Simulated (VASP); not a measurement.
All values below come from PBE GGA, VASP's PBE PAW potentials (set 64) (plane waves; VASP).

A VASP calculation is set up with these files.

POSCAR:
```
BC31Si31
1.0
  8.7583314357   0.0000000000   0.0000000000
  0.0000000000   8.7583314357   0.0000000000
  0.0000000000   0.0000000000   8.7583314357
Si C B
31 31 1
Direct
  0.4968120000   0.0042520000  -0.0033630000
  0.7530490000   0.2502110000  -0.0023300000
  0.7493270000  -0.0039180000   0.2543570000
  0.0000000000   0.0000000000   0.0000000000
  0.2480230000   0.2459190000  -0.0038350000
  0.4945450000   0.4966120000   0.0022920000
  0.7500000000   0.7500000000   0.0000000000
  0.2542490000   0.0048480000   0.2442910000
  0.7498270000   0.4946000000   0.2452580000
  0.5015110000   0.0036310000   0.5007580000
  0.7547320000   0.2537250000   0.4953460000
  0.7500000000   0.0000000000   0.7500000000
  0.0000000000   0.5000000000   0.0000000000
  0.2500000000   0.7500000000   0.0000000000
  0.0000000000   0.2500000000   0.2500000000
  0.2540140000   0.5001690000   0.2493880000
  0.5000000000   0.7500000000   0.2500000000
  0.0000000000   0.0000000000   0.5000000000
  0.2545710000   0.2480530000   0.4952150000
  0.5053340000   0.5030960000   0.5029710000
  0.7500000000   0.7500000000   0.5000000000
  0.2500000000   0.0000000000   0.7500000000
  0.5000000000   0.2500000000   0.7500000000
  0.7500000000   0.5000000000   0.7500000000
  0.0000000000   0.7500000000   0.2500000000
  0.0000000000   0.5000000000   0.5000000000
  0.2500000000   0.7500000000   0.5000000000
  0.0000000000   0.2500000000   0.7500000000
  0.2500000000   0.5000000000   0.7500000000
  0.5000000000   0.7500000000   0.7500000000
  0.0000000000   0.7500000000   0.7500000000
  0.6298010000   0.1248670000   0.1262810000
  0.8750000000   0.3750000000   0.1250000000
  0.8750000000   0.1250000000   0.3750000000
  0.1250000000   0.1250000000   0.1250000000
  0.3803200000   0.3802780000   0.1214270000
  0.6250000000   0.6250000000   0.1250000000
  0.8750000000   0.8750000000   0.1250000000
  0.3746500000   0.1305210000   0.3738410000
  0.8750000000   0.6250000000   0.3750000000
  0.6250000000   0.1250000000   0.6250000000
  0.8750000000   0.3750000000   0.6250000000
  0.8750000000   0.1250000000   0.8750000000
  0.1250000000   0.6250000000   0.1250000000
  0.3750000000   0.8750000000   0.1250000000
  0.1250000000   0.3750000000   0.3750000000
  0.3750000000   0.6250000000   0.3750000000
  0.6250000000   0.8750000000   0.3750000000
  0.1250000000   0.1250000000   0.6250000000
  0.3750000000   0.3750000000   0.6250000000
  0.6250000000   0.6250000000   0.6250000000
  0.8750000000   0.8750000000   0.6250000000
  0.3750000000   0.1250000000   0.8750000000
  0.6250000000   0.3750000000   0.8750000000
  0.8750000000   0.6250000000   0.8750000000
  0.1250000000   0.8750000000   0.3750000000
  0.1250000000   0.6250000000   0.6250000000
  0.3750000000   0.8750000000   0.6250000000
  0.1250000000   0.3750000000   0.8750000000
  0.3750000000   0.6250000000   0.8750000000
  0.6250000000   0.8750000000   0.8750000000
  0.1250000000   0.8750000000   0.8750000000
  0.6285980000   0.3755330000   0.3781060000
```

INCAR:
```
SYSTEM  =  BC31Si31
PREC  =  Normal; ENCUT  =  400; LREAL  =  Auto
LASPH  =  .TRUE.; ISYM  =  0; NELECT  =  250.0
EDIFF  =  1E-5; NELM  =  100; NELMIN  =  4
ALGO  =  Fast
ISMEAR  =  0; SIGMA  =  0.05
GGA  =  PE
ISPIN  =  2; MAGMOM  =  63*0.0317; NUPDOWN  =  2
IBRION  =  2; NSW  =  70; ISIF  =  2
EDIFFG  =  -0.03
LWAVE  =  .TRUE.; LCHARG  =  .FALSE.; LORBIT  =  10
```

KPOINTS:
```
K-points
0
Gamma
  1 1 1
0 0 0
```

POTCAR, in this order: Si C B (PBE.64 set). Program: vasp_gam.

The run wrote:

### OSZICAR
```
...
RMM:   5    -0.470325121498E+03    0.27617E-04   -0.56024E-03   640   0.169E-01    0.121E-01
RMM:   6    -0.470325241131E+03   -0.11963E-03   -0.15711E-03   676   0.871E-02    0.669E-02
RMM:   7    -0.470325251541E+03   -0.10410E-04   -0.31032E-04   658   0.399E-02    0.371E-02
RMM:   8    -0.470325260439E+03   -0.88979E-05   -0.10907E-04   609   0.214E-02    0.146E-02
RMM:   9    -0.470325262669E+03   -0.22306E-05   -0.21565E-05   408   0.104E-02
   3 F= -.47032526E+03 E0= -.47032132E+03  d E =-.949567E+00  mag=     2.0000
       N       E                     dE             d eps       ncg     rms          rms(c)
DAV:   1    -0.470515860775E+03   -0.19060E+00   -0.25285E+01   648   0.124E+01    0.151E+00
RMM:   2    -0.470528763704E+03   -0.12903E-01   -0.43980E-01   632   0.163E+00    0.717E-01
RMM:   3    -0.470529418070E+03   -0.65437E-03   -0.66910E-02   633   0.632E-01    0.424E-01
RMM:   4    -0.470528739464E+03    0.67861E-03   -0.19756E-02   644   0.294E-01    0.216E-01
RMM:   5    -0.470529011095E+03   -0.27163E-03   -0.44902E-03   670   0.145E-01    0.110E-01
RMM:   6    -0.470529055006E+03   -0.43911E-04   -0.86373E-04   664   0.678E-02    0.635E-02
RMM:   7    -0.470529071038E+03   -0.16032E-04   -0.24260E-04   637   0.347E-02    0.237E-02
RMM:   8    -0.470529074417E+03   -0.33786E-05   -0.61919E-05   535   0.179E-02
   4 F= -.47052907E+03 E0= -.47052682E+03  d E =-.203812E+00  mag=     2.0000
       N       E                     dE             d eps       ncg     rms          rms(c)
DAV:   1    -0.470532470664E+03   -0.33996E-02   -0.57298E-01   720   0.187E+00    0.230E-01
RMM:   2    -0.470532764395E+03   -0.29373E-03   -0.10004E-02   632   0.245E-01    0.108E-01
RMM:   3    -0.470532785124E+03   -0.20729E-04   -0.15674E-03   635   0.959E-02    0.677E-02
RMM:   4    -0.470532775344E+03    0.97799E-05   -0.45370E-04   643   0.443E-02    0.385E-02
RMM:   5    -0.470532780587E+03   -0.52432E-05   -0.10521E-04   651   0.222E-02    0.197E-02
RMM:   6    -0.470532782083E+03   -0.14954E-05   -0.20975E-05   397   0.107E-02
   5 F= -.47053278E+03 E0= -.47053074E+03  d E =-.207519E+00  mag=     2.0000
       N       E                     dE             d eps       ncg     rms          rms(c)
DAV:   1    -0.470600546235E+03   -0.67766E-01   -0.15491E+01   640   0.983E+00    0.104E+00
RMM:   2    -0.470609954096E+03   -0.94079E-02   -0.22010E-01   632   0.118E+00    0.486E-01
RMM:   3    -0.470608405689E+03    0.15484E-02   -0.37712E-02   635   0.465E-01    0.277E-01
RMM:   4    -0.470609390289E+03   -0.98460E-03   -0.10641E-02   645   0.225E-01    0.144E-01
RMM:   5    -0.470609636396E+03   -0.24611E-03   -0.21561E-03   689   0.966E-02    0.821E-02
RMM:   6    -0.470609654487E+03   -0.18092E-04   -0.33798E-04   649   0.424E-02    0.406E-02
RMM:   7    -0.470609666503E+03   -0.12015E-04   -0.10671E-04   625   0.231E-02    0.111E-02
RMM:   8    -0.470609667876E+03   -0.13736E-05   -0.22115E-05   413   0.112E-02
   6 F= -.47060967E+03 E0= -.47060781E+03  d E =-.768858E-01  mag=     2.0000
       N       E                     dE             d eps       ncg     rms          rms(c)
DAV:   1    -0.470610760179E+03   -0.10937E-02   -0.32551E-01   728   0.142E+00    0.154E-01
RMM:   2    -0.470610966587E+03   -0.20641E-03   -0.46676E-03   632   0.171E-01    0.711E-02
RMM:   3    -0.470610939662E+03    0.26924E-04   -0.80413E-04   635   0.679E-02    0.420E-02
RMM:   4    -0.470610960324E+03   -0.20662E-04   -0.22442E-04   643   0.325E-02    0.239E-02
RMM:   5    -0.470610965435E+03   -0.51107E-05   -0.43808E-05   466   0.142E-02
   7 F= -.47061097E+03 E0= -.47060913E+03  d E =-.781834E-01  mag=     2.0000
       N       E                     dE             d eps       ncg     rms          rms(c)
DAV:   1    -0.470637361024E+03   -0.26401E-01   -0.57776E+00   632   0.585E+00    0.651E-01
RMM:   2    -0.470642336407E+03   -0.49754E-02   -0.91986E-02   632   0.753E-01    0.319E-01
RMM:   3    -0.470642618360E+03   -0.28195E-03   -0.15687E-02   639   0.295E-01    0.197E-01
RMM:   4    -0.470642710469E+03   -0.92108E-04   -0.42669E-03   651   0.142E-01    0.995E-02
RMM:   5    -0.470642815120E+03   -0.10465E-03   -0.93336E-04   682   0.643E-02    0.532E-02
RMM:   6    -0.470642828950E+03   -0.13830E-04   -0.15895E-04   651   0.286E-02    0.285E-02
RMM:   7    -0.470642834871E+03   -0.59207E-05   -0.39843E-05   471   0.150E-02
   8 F= -.47064283E+03 E0= -.47064124E+03  d E =-.318694E-01  mag=     2.0000
       N       E                     dE             d eps       ncg     rms          rms(c)
DAV:   1    -0.470643205094E+03   -0.37614E-03   -0.10084E-01   720   0.771E-01    0.886E-02
RMM:   2    -0.470643298256E+03   -0.93161E-04   -0.16434E-03   632   0.101E-01    0.427E-02
RMM:   3    -0.470643306777E+03   -0.85210E-05   -0.28553E-04   640   0.398E-02    0.271E-02
RMM:   4    -0.470643310377E+03   -0.36002E-05   -0.79896E-05   583   0.190E-02
   9 F= -.47064331E+03 E0= -.47064174E+03  d E =-.323449E-01  mag=     2.0000
       N       E                     dE             d eps       ncg     rms          rms(c)
DAV:   1    -0.470653909980E+03   -0.10603E-01   -0.29329E+00   632   0.433E+00    0.451E-01
RMM:   2    -0.470656059366E+03   -0.21494E-02   -0.46114E-02   632   0.541E-01    0.221E-01
RMM:   3    -0.470655904804E+03    0.15456E-03   -0.81235E-03   636   0.215E-01    0.130E-01
RMM:   4    -0.470656048400E+03   -0.14360E-03   -0.23130E-03   654   0.104E-01    0.744E-02
RMM:   5    -0.470656099284E+03   -0.50884E-04   -0.46586E-04   675   0.464E-02    0.387E-02
RMM:   6    -0.470656106647E+03   -0.73624E-05   -0.86720E-05   600   0.214E-02
  10 F= -.47065611E+03 E0= -.47065427E+03  d E =-.127963E-01  mag=     2.0000
       N       E                     dE             d eps       ncg     rms          rms(c)
DAV:   1    -0.470656119391E+03   -0.20107E-04   -0.18211E-03   752   0.107E-01    0.128E-02
RMM:   2    -0.470656121836E+03   -0.24442E-05   -0.38505E-05   468   0.156E-02    0.701E-03
RMM:   3    -0.470656122178E+03   -0.34257E-06   -0.79240E-06   376   0.648E-03    0.441E-03
RMM:   4    -0.470656122434E+03   -0.25587E-06   -0.18475E-06   351   0.303E-03
  11 F= -.47065612E+03 E0= -.47065428E+03  d E =-.128121E-01  mag=     2.0000
       N       E                     dE             d eps       ncg     rms          rms(c)
DAV:   1    -0.470658434339E+03   -0.23122E-02   -0.66058E-01   640   0.216E+00    0.212E-01
RMM:   2    -0.470658711430E+03   -0.27709E-03   -0.10392E-02   632   0.256E-01    0.977E-02
RMM:   3    -0.470658609409E+03    0.10202E-03   -0.19752E-03   634   0.103E-01    0.524E-02
RMM:   4    -0.470658629363E+03   -0.19955E-04   -0.52509E-04   651   0.489E-02    0.302E-02
RMM:   5    -0.470658636733E+03   -0.73702E-05   -0.98006E-05   632   0.220E-02
  12 F= -.47065864E+03 E0= -.47065687E+03  d E =-.251430E-02  mag=     2.0000
       N       E                     dE             d eps       ncg     rms          rms(c)
DAV:   1    -0.470658717645E+03   -0.88282E-04   -0.15343E-02   720   0.329E-01    0.322E-02
RMM:   2    -0.470658722034E+03   -0.43890E-05   -0.22704E-04   632   0.379E-02    0.140E-02
RMM:   3    -0.470658718412E+03    0.36218E-05   -0.40845E-05   475   0.149E-02    0.688E-03
RMM:   4    -0.470658718435E+03   -0.22435E-07   -0.82235E-06   373   0.647E-03
  13 F= -.47065872E+03 E0= -.47065694E+03  d E =-.259600E-02  mag=     2.0000
       N       E                     dE             d eps       ncg     rms          rms(c)
DAV:   1    -0.470659370031E+03   -0.65162E-03   -0.12127E-01   648   0.932E-01    0.964E-02
RMM:   2    -0.470659445535E+03   -0.75504E-04   -0.22401E-03   632   0.119E-01    0.437E-02
RMM:   3    -0.470659426892E+03    0.18643E-04   -0.39110E-04   634   0.473E-02    0.220E-02
RMM:   4    -0.470659429026E+03   -0.21344E-05   -0.10612E-04   644   0.220E-02    0.111E-02
RMM:   5    -0.470659430753E+03   -0.17273E-05   -0.18475E-05   398   0.101E-02
  14 F= -.47065943E+03 E0= -.47065760E+03  d E =-.712319E-03  mag=     2.0000
```

OUTCAR:
```
------------------------ aborting loop because EDIFF is reached ----------------------------------------
  FORCE on cell =-STRESS in cart. coord.  units (eV):
  Direction    XX          YY          ZZ          XY          YZ          ZX
  --------------------------------------------------------------------------------------
  Total       -6.7688580     -9.6787695     -8.7620650     -1.5484021     -1.8383725     -2.1370766
  in kB      -16.1421678    -23.0816369    -20.8955075     -3.6925824     -4.3840950     -5.0964355
  external PRESSURE =     -20.0397707 kB  Pullay stress =       0.0000000 kB
  volume of cell :      671.84
      direct lattice vectors                 reciprocal lattice vectors
     8.758331436  0.000000000  0.000000000     0.114176999  0.000000000  0.000000000
     0.000000000  8.758331436  0.000000000     0.000000000  0.114176999  0.000000000
     0.000000000  0.000000000  8.758331436     0.000000000  0.000000000  0.114176999
  FREE ENERGIE OF THE ION-ELECTRON SYSTEM (eV)
  ---------------------------------------------------
  free  energy   TOTEN  =      -470.6594307535 eV

  energy  without entropy=     -470.6557767098  energy(sigma->0) =     -470.65760373

 total charge

# of ion       s       p       d       tot
------------------------------------------
    1        0.700   0.967   0.000   1.666
    2        0.700   0.970   0.000   1.669
    3        0.700   0.970   0.000   1.669
    4        0.699   0.963   0.000   1.662
    5        0.699   0.968   0.000   1.667
    6        0.699   0.973   0.000   1.673
    7        0.701   0.964   0.000   1.665
    8        0.699   0.967   0.000   1.666
    9        0.713   0.983   0.000   1.696
   10        0.699   0.973   0.000   1.672
   11        0.713   0.981   0.000   1.694
   12        0.701   0.964   0.000   1.665
   13        0.700   0.971   0.000   1.670
   14        0.698   0.963   0.000   1.661
   15        0.697   0.956   0.000   1.653
   16        0.699   0.970   0.000   1.670
   17        0.697   0.957   0.000   1.654
   18        0.700   0.969   0.000   1.669
   19        0.699   0.969   0.000   1.669
   20        0.713   0.985   0.000   1.698
   21        0.698   0.961   0.000   1.659
   22        0.698   0.963   0.000   1.661
   23        0.697   0.956   0.000   1.654
   24        0.698   0.962   0.000   1.660
   25        0.705   0.959   0.000   1.664
   26        0.698   0.961   0.000   1.660
   27        0.700   0.968   0.000   1.668
   28        0.705   0.958   0.000   1.663
   29        0.700   0.970   0.000   1.669
   30        0.704   0.963   0.000   1.668
   31        0.698   0.964   0.000   1.662
   32        0.876   1.561   0.000   2.437
   33        0.835   1.720   0.000   2.555
   34        0.836   1.716   0.000   2.552
   35        0.832   1.717   0.000   2.550
   36        0.865   1.597   0.000   2.463
   37        0.837   1.700   0.000   2.537
   38        0.838   1.692   0.000   2.530
   39        0.866   1.593   0.000   2.459
   40        0.836   1.692   0.000   2.528
   41        0.837   1.701   0.000   2.538
   42        0.836   1.692   0.000   2.528
   43        0.838   1.690   0.000   2.528
   44        0.837   1.699   0.000   2.536
   45        0.834   1.710   0.000   2.543
   46        0.832   1.718   0.000   2.550
   47        0.836   1.710   0.000   2.546
   48        0.832   1.717   0.000   2.549
   49        0.837   1.696   0.000   2.533
   50        0.836   1.715   0.000   2.551
   51        0.836   1.689   0.000   2.525
   52        0.832   1.710   0.000   2.542
   53        0.833   1.711   0.000   2.545
   54        0.832   1.717   0.000   2.549
   55        0.832   1.710   0.000   2.542
   56        0.839   1.701   0.000   2.540
   57        0.832   1.712   0.000   2.544
   58        0.836   1.711   0.000   2.546
   59        0.839   1.707   0.000   2.545
   60        0.836   1.712   0.000   2.547
   61        0.842   1.682   0.000   2.523
   62        0.833   1.710   0.000   2.543
   63        0.741   1.111   0.000   1.852
--------------------------------------------------
tot         48.465  83.591   0.000 132.056

 magnetization (x)

# of ion       s       p       d       tot
------------------------------------------
    1       -0.000   0.001   0.000   0.001
    2        0.000   0.001   0.000   0.002
    3        0.000   0.002   0.000   0.002
    4       -0.000   0.001   0.000   0.001
    5       -0.002  -0.004   0.000  -0.006
    6       -0.002  -0.004   0.000  -0.006
    7       -0.001   0.005   0.000   0.005
    8       -0.002  -0.003   0.000  -0.005
    9        0.000   0.018   0.000   0.018
   10       -0.002  -0.003   0.000  -0.005
   11        0.001   0.024   0.000   0.025
   12       -0.000   0.006   0.000   0.005
   13       -0.000   0.001   0.000   0.001
   14       -0.001   0.000   0.000  -0.000
   15       -0.000   0.001   0.000   0.001
   16       -0.002  -0.004   0.000  -0.007
   17       -0.001   0.000   0.000  -0.000
   18       -0.000   0.002   0.000   0.002
...
```
(Selected blocks of OUTCAR.)

**CONTCAR**
```
BC31Si31
   1.00000000000000
     8.7583314357000006    0.0000000000000000    0.0000000000000000
     0.0000000000000000    8.7583314357000006    0.0000000000000000
     0.0000000000000000    0.0000000000000000    8.7583314357000006
  Si              C               B
    31    31     1
Direct
     0.4988416023185841    0.0014386197310441    0.0010719730099581
     0.7508449469527909    0.2539561107453340    0.9997584875880438
     0.7509290848654664    0.9999049745768720    0.2533626048624990
     0.0016680380595788    0.0006906349809944    0.0003531685868377
     0.2515102418572494    0.2494052432287120    0.0006092490771745
     0.5010683194613413    0.5016435380381898    0.9983572469973589
     0.7524962013847870    0.7510680815259370    0.9986792102238607
     0.2520214799559957    0.0014751641107605    0.2488588619881429
     0.7553029213122611    0.5020453816884235    0.2408430870780655
     0.5013185951358148    0.9990551811878476    0.5009370908877648
     0.7553033973121276    0.2409172676401242    0.5025113943859200
     0.7525004428496421    0.9989785113366317    0.7509158134559266
     0.0027011050989299    0.5009149647789108    0.9981461272960941
     0.2506989927982728    0.7509767453206646    0.9996121814582341
     0.0023811812287384    0.2500597884213894    0.2495819002537933
     0.2504871501881372    0.5008567287464321    0.2515690435218614
     0.5007891159197734    0.7506446896675395    0.2503533931336980
     0.0028556944584156    0.9986641747631134    0.5006987515537002
     0.2508977503971272    0.2525387308085525    0.5000780674692119
     0.4913155024287492    0.5023571499837510    0.5028357579171088
     0.7502853370920729    0.7494562049135455    0.4993996897016715
     0.2508833833864254    0.0000825628239113    0.7505111336696044
     0.5005949823085883    0.2506645889480995    0.7505658851951297
     0.7501857865128375    0.4999157204067016    0.7492479021837660
     0.0013190435259678    0.7504476341020824    0.2496589410144559
     0.0006863829861903    0.4997518794392505    0.4992280209941801
     0.2489378603743385    0.7516375785113163    0.5012746486644446
     0.0013903919615878    0.2504011008551988    0.7499818046839390
     0.2487477175509143    0.5015551749395106    0.7513490496314890
     0.4992849623377940    0.7501974295043931    0.7497203121803370
     0.0005686000389106    0.7503920927723355    0.7498929452289798
     0.6396003511643322    0.1138358422969367    0.1135556312615141
     0.8790188747624103    0.3756862567437472    0.1212842713924259
     0.8788334095162943    0.1223076908347602    0.3750350962966372
     0.1261794367219815    0.1253085182813382    0.1246306708421727
     0.3638166858815572    0.3894599564452692    0.1122879701550785
     0.6247718397411055    0.6278327858822053    0.1220929364994796
     0.8764105571667610    0.8748761536571882    0.1239180145400711
     0.3647638022919689    0.1134623229971069    0.3885193002588185
     0.8752855064204583    0.6245602114154370    0.3742530366034780
     0.6248499902950704    0.1228260265501270    0.6274260286071164
     0.8750083688356364    0.3748601192047242    0.6239233263915769
     0.8763683015771502    0.1245388223867842    0.8744175688662224
     0.1250653383298962    0.6261715087102400    0.1237536624359179
     0.3751916851178539    0.8757930806524226    0.1246508938726490
     0.1256355252770709    0.3755692241548503    0.3749044609215568
     0.3713871143566309    0.6287419697799631    0.3749782756264371
     0.6257475884018534    0.8747557903503347    0.3756322592491171
     0.1252932971700880    0.1244098261579936    0.6255395103689737
     0.3711149298872549    0.3757589287777630    0.6285695927457645
     0.6255202069654092    0.6247567128967323    0.6243398096919937
     0.8755456313603108    0.8746731413230994    0.6243956940103313
     0.3751861399180743    0.1252917934612189    0.8753689570221577
     0.6255779655021110    0.3761386358343854    0.8744390639186241
     0.8755273664581298    0.6250413231636617    0.8740115602575241
     0.1247678989895797    0.8748162518539186    0.3744767446804812
     0.1241013530339815    0.6253489889654115    0.6247473919042117
     0.3745315359913903    0.8743485182310180    0.6262854409763784
     0.1245115328463803    0.3751838795996058    0.8739810520301582
     0.3744143147367405    0.6270117551122395    0.8736952387944634
     0.6258512037129288    0.8747534011837831    0.8742055601932056
     0.1249968901880017    0.8755320305381871    0.8748098901405701
     0.6256721453221744    0.3766518840599786    0.3759103455516312
```

### OUTCAR
```
 val. band max:        8.1766095278   @ k =   0.0000   0.0000   0.0000

 cond. band min:       7.7398564809   @ k =   0.0000   0.0000   0.0000


 Fermi energy:         8.2728500152

 spin component 1

 k-point     1 :       0.0000    0.0000    0.0000
  band No.  band energies     occupation
      1      -7.6137      1.00000
      2      -6.1297      1.00000
      3      -6.1225      1.00000
      4      -6.1126      1.00000
      5      -6.1111      1.00000
      6      -6.0019      1.00000
      7      -5.7377      1.00000
      8      -4.7664      1.00000
      9      -4.7564      1.00000
     10      -4.7394      1.00000
     11      -4.7174      1.00000
     12      -4.7115      1.00000
     13      -4.6986      1.00000
     14      -4.6980      1.00000
     15      -4.6906      1.00000
     16      -4.5895      1.00000
     17      -4.5789      1.00000
     18      -4.4368      1.00000
     19      -4.3137      1.00000
     20      -4.1393      1.00000
     21      -4.1344      1.00000
     22      -3.9725      1.00000
     23      -3.1829      1.00000
     24      -2.7089      1.00000
     25      -2.6986      1.00000
     26      -2.6586      1.00000
     27      -2.5469      1.00000
     28      -2.5350      1.00000
     29      -2.5281      1.00000
     30      -2.3883      1.00000
     31      -2.3750      1.00000
     32      -0.9382      1.00000
     33      -0.7414      1.00000
     34      -0.6954      1.00000
     35      -0.6902      1.00000
     36      -0.4100      1.00000
     37      -0.0947      1.00000
     38      -0.0875      1.00000
     39       0.0508      1.00000
     40       0.5776      1.00000
     41       0.5915      1.00000
     42       0.5951      1.00000
     43       0.6662      1.00000
     44       0.6795      1.00000
     45       1.3822      1.00000
     46       1.6330      1.00000
     47       1.6421      1.00000
     48       1.6726      1.00000
     49       1.6967      1.00000
...
```

At this cut-off the stress carries a Pulay error, which pulls relaxed volumes low. The cell is charged, with a uniform compensating background. NUPDOWN holds the total moment at 2 μB (a triplet). The lowest empty level (7.74 eV, spin down) lies below the highest filled one (8.18 eV, spin up), so this is a constrained state and may well not be the ground state; a run with zero moment would have to be compared. The supercell is sampled at Γ alone, which is coarse: total energies, pressure and levels can be off, energies of defects by several tenths of an eV.

The cell is a supercell with a defect, built from SiC (zinc blende): B_C-vac_Si, charge +1.
